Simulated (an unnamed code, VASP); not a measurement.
**Cross-check of TiC (TiC strained to the junction's net) between VASP and the unnamed code**

Wanted: the spread between two codes on one cell, functional and k mesh. The cell is generated by rule, not measured, and may not be a known phase. The structure shown is the end of the unnamed-code relaxation below.

Method: plane waves, with VASP 6.6.1 beside it; PBE, in the unnamed code.

## (1) Set-up

It takes space group R-3m (No. 166, trigonal). Conventional cell: a = 3.125 Å, b = 3.125 Å, c = 7.418 Å, α = 90.00°, β = 90.00°, γ = 120.00°. Nearest to Ti lie 6 C at 2.19 Å. Nearest to C lie 6 Ti at 2.19 Å. Farther neighbours are not listed.

## (2) the unnamed code: relaxation, PBE

The unnamed code runs on its default PAW (the set named soft_2) files.

This run makes the geometry at which the two programs are then compared.

input.yaml

```yaml
crystal:
  lattice:
    - [3.125, 0.0, 0.0]
    - [-1.5625, 2.7063293868, 0.0]
    - [0.0, 0.0, 7.3913671822]
  atoms:
    - { symbol: Ti, position: [0.0, 0.0, 0.0] }
    - { symbol: C, position: [0.3333333333, 0.6666666667, 0.1666666667] }
    - { symbol: Ti, position: [0.6666666667, 0.3333333333, 0.3333333333] }
    - { symbol: C, position: [0.0, 0.0, 0.5] }
    - { symbol: Ti, position: [0.3333333333, 0.6666666667, 0.6666666667] }
    - { symbol: C, position: [0.6666666667, 0.3333333333, 0.8333333333] }
kpoints:
  mp_grid: { grid: [12, 12, 4] }
scf:
  occupations: { method: fermi_dirac, width: 0.1 }
  max_iter: 150
hamiltonian:
  xc: pbe
relax:
  f_tol: 0.01
  max_steps: 40
  cell: { fix: [a, b, angles] }
```

On the command line:

```
$ dft run input.yaml --threads 4 --pin off --max-ram 12288MiB --backend cpu --events-out ev --progress --plain --runs-dir out
```

Numbers of over 12 decimals in the logs are rounded to 6 here.

Log:

```text
Engine: dft, aarch64-unknown-linux-gnu
Pseudopotentials: kind: paw
Pseudopotential: Ti, paw, valence charge 12, recommended cutoff 420 eV (normal), Ti.paw
Pseudopotential: C, paw, valence charge 4, recommended cutoff 420 eV (normal), C.paw
Functional definition: PBE
  parameter kappa = 0.804
  parameter beta = 0.066725
  exchange = pbe_x(kappa = kappa, mu = beta*pi^2/3)
  correlation = pbe_c(beta = beta)
Crystal: 6 atoms, lattice volume = 62.511 Å³
Basis set: ecut = 420 eV, 1237 PW (Γ), exchange–correlation on 48×48×100 points (8 copies of the dense FFT grid, shifted against one another)
Bands: 30, of which v1, the nominal top of the filled ones, is band 24 counted from 1 (23 counted from 0)
Symmetry: 36 space group operations
Space group: R-3m (ITA 166), of the structure as read, at distance tolerance 4.0e-5 Å
k-points: 69 of 576
Non-local potential: Ti, projectors of the file, l = 0: 3, l = 1: 2, l = 2: 3, l = 3: 1
Non-local potential: C, projectors of the file, l = 0: 2, l = 1: 2, l = 2: 1
PAW form: soft (Blöchl's): semilocal exchange-correlation on the pseudo side does not see the compensation charge
PAW one-centre angular grid: Ti, 590 points (default); XC on 64 Gauss nodes
PAW one-centre angular grid: C, 110 points (default); XC on 64 Gauss nodes
Initial density: superposition of atomic densities (neutral atoms: chi_scale 0, normalization atom), corrected by the library's trained network
Initial wavefunctions: pseudopotential atomic-orbital guess
Functional: x = pbe(κ = 0.804, μ = 0.219515), c = pbe(β = 0.066725)
SCF iter   1: F=—  HF=-8256.753905 eV  |F-HF|=—  |Δ(HF+E_count)|=         —  Δρ=3.74e-3  dr2=5.80e-3  ethr=1.77e-3  ⟨swp⟩=4.0  Hψ=7770  notcnv=0
preconditioner: auto → Kerker (q_TF=auto, 2.611 Å⁻¹)  [metal: Δε(μ)=0.024 eV  Ē_g=6.627 eV  σ=0.100 eV  W_gap=0.06  n_scr=24 (ndim 8)  ℏωp=23.0 eV  f_vac=0.000  D(μ)=0.94/eV (n_scr^D=2)]
SCF iter   2: F=—  HF=-8256.752811 eV  |F-HF|=—  |Δ(HF+E_count)|=   1.09e-3  Δρ=1.80e-3  dr2=8.98e-4  ethr=1.21e-5  ⟨swp⟩=2.2  Hψ=3178  notcnv=0
SCF iter   3: F=—  HF=-8256.752850 eV  |F-HF|=—  |Δ(HF+E_count)|=   3.97e-5  Δρ=1.00e-3  dr2=2.92e-4  ethr=1.87e-6  ⟨swp⟩=2.1  Hψ=2469  notcnv=0
SCF iter   4: F=—  HF=-8256.752863 eV  |F-HF|=—  |Δ(HF+E_count)|=   1.30e-5  Δρ=1.25e-4  dr2=7.96e-6  ethr=6.08e-7  ⟨swp⟩=2.4  Hψ=2707  notcnv=0
SCF iter   5: F=—  HF=-8256.752847 eV  |F-HF|=—  |Δ(HF+E_count)|=   1.63e-5  Δρ=2.42e-5  dr2=1.94e-7  ethr=1.66e-8  ⟨swp⟩=2.0  Hψ=2898  notcnv=0
SCF iter   6: F=-8256.752847 eV  HF=-8256.752847 eV  |F-HF|=2.57e-9  |Δ(HF+E_count)|=   1.66e-9  Δρ=7.64e-6  dr2=2.36e-8  ethr=2.08e-10  ⟨swp⟩=4.0  Hψ=6103  notcnv=0
SCF 1 converged in 6 iterations: F = -8256.752847 eV  dr2 = 2.36e-8
  greatest PAW one-centre occupation: 0.999 electrons in one spin orbital (limit 2), on the Ti atom at site 4 (counted from 0), in its partial waves of l = 0
relax step   1: F+E_penalty+E_count = -8256.75284710 eV  Δ(F+E_penalty+E_count) = +0.000e0 eV  max|allowed force component| = 4.750e-26 eV/Å  Δτ_max = 0.0000 Å  P = -5.749 GPa  Ω = 62.511 Å³  fix = [a, b, alpha, beta, gamma]  reactions: a -9.414, b -9.414 GPa  (6 SCF iters, dr2 threshold 1.00e-7 eV, accepted)
[...]
relax step   2: F+E_penalty+E_count = -8256.75335892 eV  Δ(F+E_penalty+E_count) = -5.118e-4 eV  max|allowed force component| = 2.945e-25 eV/Å  Δτ_max = 0.0000 Å  P = -6.838 GPa  Ω = 62.811 Å³  energy of the carried Pulay correction = -4.857e-4 eV  fix = [a, b, alpha, beta, gamma]  reactions: a -10.001, b -10.001 GPa  (5 SCF iters, dr2 threshold 6.00e-7 eV, accepted)
[...]
relax step   3: F+E_penalty+E_count = -8256.75359577 eV  Δ(F+E_penalty+E_count) = -2.368e-4 eV  max|allowed force component| = 1.198e-25 eV/Å  Δτ_max = 0.0000 Å  P = -6.574 GPa  Ω = 62.738 Å³  energy of the carried Pulay correction = -3.672e-4 eV  fix = [a, b, alpha, beta, gamma]  reactions: a -9.860, b -9.860 GPa  (4 SCF iters, dr2 threshold 6.00e-7 eV, accepted)
[...]
relax step   4: F+E_penalty+E_count = -8256.75398092 eV  Δ(F+E_penalty+E_count) = -3.852e-4 eV  max|allowed force component| = 1.188e-25 eV/Å  Δτ_max = 0.0000 Å  P = -6.568 GPa  Ω = 62.738 Å³  fix = [a, b, alpha, beta, gamma]  reactions: a -9.857, b -9.857 GPa  stress off target by 1.11e-2 GPa on what of the cell is left free  SCF on the basis re-selected at this cell (its energy is not comparable with the rows above)  (5 SCF iters)
basis re-selected at this cell: Δ(F+E_penalty+E_count) = -3.852e-4 eV, ΔP = +0.007 GPa vs the last step (what re-selecting the basis moved, of the pressure what is left beyond the Pulay correction that the steps carried, after the strain that the cell walked since its last selection, with what the two solves' SCF thresholds leave and, on support functions, any second-order correction that the steps lacked; it is no m [...]
SCF converged after 5 iterations
Free energy (F): -8256.753981 eV
Harris-Foulkes:  -8256.753981 eV  (|F-HF|=5.46e-12)
Internal energy: -8256.722704 eV  (E = F + TS)
E sigma→0 (E₀):  -8256.738342 eV
Entropy (-TS):   -0.031277 eV (-5.213 meV/atom)
Fermi energy:    14.233760 eV
--- Per-component energies (eV) ---
  E_band       = -356.568113
  E_kinetic    = 1081.675525
  E_local      = -2378.183294  (includes V_loc(G=0)·N_el)
  E_nonlocal   = 95.572416
  E_hartree    = 959.685249
  E_xc         = -440.673830
  E_vxc        = -550.168789  (∫ρ·V_xc dr)
  E_paw        = -3435.131227  (= ΣΔE_a)
  E_vpaw       = -524.834948  (= ΣTr[D̂ρ^β])
  E_aug_tail   = 0.000431  (compensation charges beyond the density's cutoff)
  E_ewald      = -4139.667975
  E_smearing   = -0.031277  (= −TS)
  E_closure    = 0.000000  (closes the sum)
  Σ components = -8256.753981   (vs F -8256.753981, Δ=0.00e0)
--- Forces (eV/Å), atoms counted from 1 ---
  atom   1  Ti     0.00000000     0.00000000     0.00000000
  atom   2  C      0.00000000     0.00000000     0.00000000
  atom   3  Ti     0.00000000    -0.00000000     0.00000000
  atom   4  C      0.00000000     0.00000000     0.00000000
  atom   5  Ti     0.00000000     0.00000000     0.00000000
  atom   6  C     -0.00000000    -0.00000000    -0.00000000
  max |Σ_I F_I| component: 1.23e-25 eV/Å
--- Stress (GPa, compression-positive) ---
       -9.856869      -0.000000      -0.000000
       -0.000000      -9.856869      -0.000000
       -0.000000      -0.000000       0.011071
  P = ⅓ Tr σ = -6.5676 GPa (-65.676 kbar)
--- Relaxed structure (3 steps of the walk, 3 accepted, 1 SCFs on fresh bases) ---
  F+E_penalty+E_count = -8256.75398092 eV   max|allowed force component| = 1.188e-25 eV/Å   (the final SCF, on the basis selected at the relaxed cell)
  cell:  # Å, volume = 62.7379 Å³
    - [3.125000, 0, 0]
    - [-1.562500, 2.706329, 0]
    - [0, 0, 7.418213]
  atoms:
    - { symbol: Ti, position: [0, 0, 0] }
    - { symbol: C, position: [0.333333, 0.666667, 0.166667] }
    - { symbol: Ti, position: [0.666667, 0.333333, 0.333333] }
    - { symbol: C, position: [0, 0, 0.5] }
    - { symbol: Ti, position: [0.333333, 0.666667, 0.666667] }
    - { symbol: C, position: [0.666667, 0.333333, 0.833333] }
```

Wall time 6.2 s (4 threads of Arm Neoverse V1, shared host); peak memory 0.44 GiB.

## (3) VASP: single point, PBE

The same cell, functional, mesh and smearing now go to VASP, with its own data sets.

Lines of VASP's logs that name or quote its potential files are left out.

INCAR

```
SYSTEM = TiC
PREC = Accurate
ENCUT = 600
EDIFF = 1E-06
NELM = 120
ISMEAR = -1
SIGMA = 0.1
LREAL = .FALSE.
ALGO = Normal
GGA = PE
NBANDS = 30
LASPH = .TRUE.
LORBIT = 11
LWAVE = .FALSE.
LCHARG = .FALSE.
ISIF = 2
GGA_COMPAT = .FALSE.
KPAR = 2
```

POSCAR

```
TiC
1.0
    3.1250000000      0.0000000000      0.0000000000
   -1.5625000000      2.7063293868      0.0000000000
    0.0000000000      0.0000000000      7.4182127064
Ti C
3 3
Direct
    0.0000000000      0.0000000000      0.0000000000
    0.6666666667      0.3333333333      0.3333333333
    0.3333333333      0.6666666667      0.6666666667
    0.3333333333      0.6666666667      0.1666666667
    0.0000000000      0.0000000000      0.5000000000
    0.6666666667      0.3333333333      0.8333333333
```

KPOINTS

```
Automatic mesh
0
Gamma
12 12 4
0 0 0
```

PAW data sets: Ti_sv and C (PBE family, release 64).

On the command line:

```
$ mpirun -np 2 vasp_std
```

Log:

```text
[banner, memory and clock lines left out]
running    2 mpi-ranks, on    1 nodes
 distrk:  each k-point on    1 cores,    2 groups
 distr:  one band on    1 cores,    1 groups

 POSCAR found type information on POSCAR TiC
 POSCAR found :  2 types and       6 ions
 LDA part: xc-table for (Slater+PW92), standard interpolation
 POSCAR, INCAR and KPOINTS ok, starting setup
 FFT: planning ... GRIDC
 FFT: planning ... GRID_SOFT
 FFT: planning ... GRID
 WAVECAR not read
 entering main loop
       N       E                     dE             d eps       ncg     rms          rms(c)
DAV:   1     0.627252023010E+03    0.62725E+03   -0.25937E+04  4140   0.215E+03
DAV:   2     0.243696018872E+02   -0.60288E+03   -0.58537E+03  4158   0.604E+02
DAV:   3    -0.665129657850E+02   -0.90883E+02   -0.87110E+02  7108   0.188E+02
DAV:   4    -0.728206223569E+02   -0.63077E+01   -0.62672E+01  6114   0.478E+01
DAV:   5    -0.731093944446E+02   -0.28877E+00   -0.28863E+00  6186   0.929E+00    0.307E+01
DAV:   6    -0.579238601665E+02    0.15186E+02   -0.15111E+02  5804   0.843E+01    0.118E+01
DAV:   7    -0.561307625007E+02    0.17931E+01   -0.24167E+01  5718   0.326E+01    0.693E+00
DAV:   8    -0.560796595702E+02    0.51103E-01   -0.19215E+00  5674   0.112E+01    0.164E+00
DAV:   9    -0.560660545908E+02    0.13605E-01   -0.27222E-01  6258   0.413E+00    0.864E-01
DAV:  10    -0.560754764479E+02   -0.94219E-02   -0.69049E-02  5522   0.263E+00    0.707E-01
DAV:  11    -0.560714711007E+02    0.40053E-02   -0.27806E-02  5514   0.157E+00    0.525E-02
DAV:  12    -0.560715455212E+02   -0.74421E-04   -0.13453E-03  6194   0.242E-01    0.680E-02
DAV:  13    -0.560714999170E+02    0.45604E-04   -0.20679E-04  5884   0.104E-01    0.218E-02
DAV:  14    -0.560714994859E+02    0.43119E-06   -0.15510E-05  4968   0.301E-02    0.951E-03
DAV:  15    -0.560714981694E+02    0.13165E-05   -0.81927E-06  5066   0.179E-02    0.505E-03
DAV:  16    -0.560714983715E+02   -0.20215E-06   -0.28179E-06  4066   0.125E-02
   1 F= -.56071498E+02 E0= -.56055806E+02  d E =-.313839E-01
```

Parts of OUTCAR (step 3):

```text
ion  position               nearest neighbor table
   1  0.000  0.000  0.000-   4 2.19   6 2.19   4 2.19   6 2.19   6 2.19   4 2.19
   2  0.667  0.333  0.333-   4 2.19   4 2.19   5 2.19   4 2.19   5 2.19   5 2.19
   3  0.333  0.667  0.667-   6 2.19   6 2.19   5 2.19   6 2.19   5 2.19   5 2.19
   4  0.333  0.667  0.167-   2 2.19   2 2.19   1 2.19   2 2.19   1 2.19   1 2.19
   5  0.000  0.000  0.500-   2 2.19   3 2.19   3 2.19   2 2.19   2 2.19   3 2.19
   6  0.667  0.333  0.833-   3 2.19   3 2.19   1 2.19   3 2.19   1 2.19   1 2.19

  LATTYP: Found a hexagonal cell.
 ALAT       =     3.1250000000
 C/A-ratio  =     2.3738280660

 Subroutine GETGRP returns: Found 12 space group operations
 (whereof 12 operations were pure point group operations)

The static configuration has the point symmetry D_3d.

 Found     69 irreducible k-points:

   k-points           NKPTS =     69   k-points in BZ     NKDIM =     69   number of bands    NBANDS=     30

   dimension x,y,z NGX =    28 NGY =   28 NGZ =   60
   dimension x,y,z NGXF=    56 NGYF=   56 NGZF=  120

   ENCUT  =  600.0 eV  44.10 Ry    6.64 a.u.   6.24  6.24 14.82*2*pi/ulx,y,z

   NELECT =      48.0000    total number of electrons

 k-points in reciprocal lattice and weights: Automatic mesh
   0.00000000  0.00000000  0.00000000       0.002
   0.08333333  0.00000000  0.00000000       0.010
   0.16666667  0.00000000  0.00000000       0.010
   0.25000000  0.00000000  0.00000000       0.010
   0.33333333  0.00000000  0.00000000       0.010
   0.41666667  0.00000000  0.00000000       0.010
   0.50000000  0.00000000  0.00000000       0.005
   0.08333333  0.08333333  0.00000000       0.010
   0.16666667  0.08333333  0.00000000       0.021
[...]
0.33333333  0.25000000  0.50000000       0.021
   0.33333333  0.33333333  0.50000000       0.003

 average (electrostatic) potential at core
       1 -71.6226       2 -71.6226       3 -71.6226       4 -44.7859       5 -44.7859
       6 -44.7859

 E-fermi :   9.1046

 k-point     1 :       0.0000    0.0000    0.0000
  band No.  band energies     occupation
    ...
     17       5.1481      2.00000
     18       6.6449      2.00000
     19       6.6449      2.00000
     20       6.6449      2.00000
     21       6.6449      2.00000
     22       9.6570      0.00795
     23       9.6570      0.00795
     24       9.9455      0.00045
     25      10.6342      0.00000
     26      10.6342      0.00000
    ...

 k-point     2 :       0.0833    0.0000    0.0000
  band No.  band energies     occupation
    ...
     18       6.5367      2.00000
     19       6.5490      2.00000
     20       6.7576      2.00000
     21       6.8569      2.00000
     22       9.0723      1.15980
     23       9.2863      0.27955
     24       9.4254      0.07774
     25      10.0061      0.00024
     26      10.3170      0.00001
     27      10.8821      0.00000
    ...

 k-point     3 :       0.1667    0.0000    0.0000
  band No.  band energies     occupation
    ...
     20       6.6732      2.00000
     21       7.1949      2.00000
     22       7.8490      1.99999
     23       8.4609      1.99680
     24       8.5486      1.99233
     25      10.1158      0.00008
     26      10.3296      0.00001
     27      10.5280      0.00000
     28      10.9989      0.00000
     29      11.5450      0.00000
    ...

  Total       -3.7978860     -3.7978860      0.0498613      0.0000000     -0.0000000      0.0000000
  in kB      -96.9890144    -96.9890144      1.2733395      0.0000000     -0.0000000      0.0000000
  external PRESSURE =     -64.2348964 kB  Pullay stress =       0.0000000 kB

  energy-cutoff  :      600.00
  volume of cell :       62.74
      direct lattice vectors                 reciprocal lattice vectors
     3.125000000  0.000000000  0.000000000     0.320000000  0.184752086  0.000000000
    -1.562500000  2.706329387  0.000000000     0.000000000  0.369504172  0.000000000
     0.000000000  0.000000000  7.418212706     0.000000000  0.000000000  0.134803360

 POSITION                                       TOTAL-FORCE (eV/Angst)
 -----------------------------------------------------------------------------------
      0.00000      0.00000      0.00000        -0.000000     -0.000000      0.000000
      1.56250      0.90211      2.47274        -0.000000      0.000000     -0.000000
     -0.00000      1.80422      4.94548         0.000000     -0.000000      0.000000
     -0.00000      1.80422      1.23637        -0.000000     -0.000000      0.000000
      0.00000      0.00000      3.70911         0.000000     -0.000000      0.000000
      1.56250      0.90211      6.18184        -0.000000     -0.000000      0.000000
 -----------------------------------------------------------------------------------
    total drift:                               -0.000000      0.000000      0.000000

  FREE ENERGIE OF THE ION-ELECTRON SYSTEM (eV)
  ---------------------------------------------------
  free  energy   TOTEN  =       -56.0714983715 eV

  energy  without entropy=      -56.0401144725  energy(sigma->0) =      -56.05580642

 total charge
# of ion       s       p       d       tot
------------------------------------------
    1        2.192   6.231   1.920  10.343
    2        2.192   6.231   1.920  10.343
    3        2.192   6.231   1.920  10.343
    4        0.891   1.487   0.000   2.378
    5        0.891   1.487   0.000   2.378
    6        0.891   1.487   0.000   2.378
--------------------------------------------------
tot          9.251  23.155   5.759  38.165

[... 3 further parts left out ...]
```

The run ends at a pressure of -6.42 GPa.

## (4) Comparison

Known differences besides the potentials themselves: the cutoff is 420 eV in the unnamed code and 600 eV in VASP; the unnamed code's pressure holds a Pulay correction, VASP's none. Total energies have different zeros and are not compared.

Compared:

```csv
quantity,unnamed code,VASP,difference
pressure (GPa),-6.57,-6.42,-0.14
```

## (5) Summary of results

- difference in pressure (single point, PBE): -0.14 GPa

The difference in pressure is -0.14 GPa (single point, PBE), within the 1 GPa picked in this series as the mark of a large difference. How closely two codes agree says nothing of how well the functional describes the real material.

[Lines on the potential files, build, host, timing and source positions are cut from VASP's logs without a mark.]

[Logs are printed without paths, hosts, clocks, repeated set-up lines and the standing remarks that a program may print on its own settings, such as how far it seeks lower states.]

[Hosts, paths, dates, database ids (printed as entryN), source tags and the programs' standing remarks are cut or masked in the printed files.]

[VASP runs that did not converge can be left out without a line of their own.]
